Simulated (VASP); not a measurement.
Level of theory: PBE GGA with D3 dispersion (Becke-Johnson damping), VASP's PBE PAW potentials (set 64) (plane waves; VASP).

VASP input:

**INCAR**
```
SYSTEM = TiS2
PREC = Accurate
ENCUT = 520
EDIFF = 1E-7
NELM = 100
ALGO = Normal
LREAL = .FALSE.
LASPH = .TRUE.
ISMEAR = 1
SIGMA = 0.1
GGA = PE
IVDW = 12
LMAXMIX = 4
LWAVE = .FALSE.
LCHARG = .FALSE.
ISIF = 4
IBRION = 2
NSW = 30
EDIFFG = -0.01
```

**KPOINTS**
```
Automatic mesh
0
Gamma
11 11 6
0 0 0
```

File POSCAR:
```
TiS2
1.0
  1.7097281598  -2.9613364012   0.0000000000
  1.7097281598   2.9613364012   0.0000000000
  0.0000000000   0.0000000000   5.6339540763
Ti S
1 2
Cart
  0.0000000000   0.0000000000   0.0000000000
  1.7097281598   0.9871141080   1.4600443472
  1.7097281598  -0.9871141080   4.1739097291
```

POTCAR, in this order: Ti_sv S (PBE.64 set). Program: vasp_std.

Q: Estimate the energy per atom (σ→0), dispersion energy, band gap (on the k-mesh).

A: 
- energy per atom (σ→0): -7.030 eV/atom
- dispersion energy: -1.159 eV
- band gap (on the k-mesh): none (metal, semimetal or under 0.01 eV)

OSZICAR:
```
...
       N       E                     dE             d eps       ncg     rms          rms(c)
DAV:   1    -0.199301718329E+02    0.39173E-04   -0.99839E-03  2688   0.617E-01    0.586E-02
DAV:   2    -0.199302079939E+02   -0.36161E-04   -0.47309E-04  3112   0.142E-01    0.271E-02
DAV:   3    -0.199302060140E+02    0.19798E-05   -0.15373E-05  3504   0.307E-02    0.215E-02
DAV:   4    -0.199302053746E+02    0.63941E-06   -0.11851E-05  3912   0.267E-02    0.123E-02
DAV:   5    -0.199302040901E+02    0.12846E-05   -0.68112E-06  3432   0.184E-02    0.192E-03
DAV:   6    -0.199302040267E+02    0.63357E-07   -0.61540E-07  2912   0.586E-03
   8 F= -.21089041E+02 E0= -.21089047E+02  d E =-.456931E-04
```

The compound is TiS2 in the 1T layered structure. This cell is one point of a volume scan, at 1.06 of the reference volume. Symmetry was kept, so distortions that lower it aren't found.
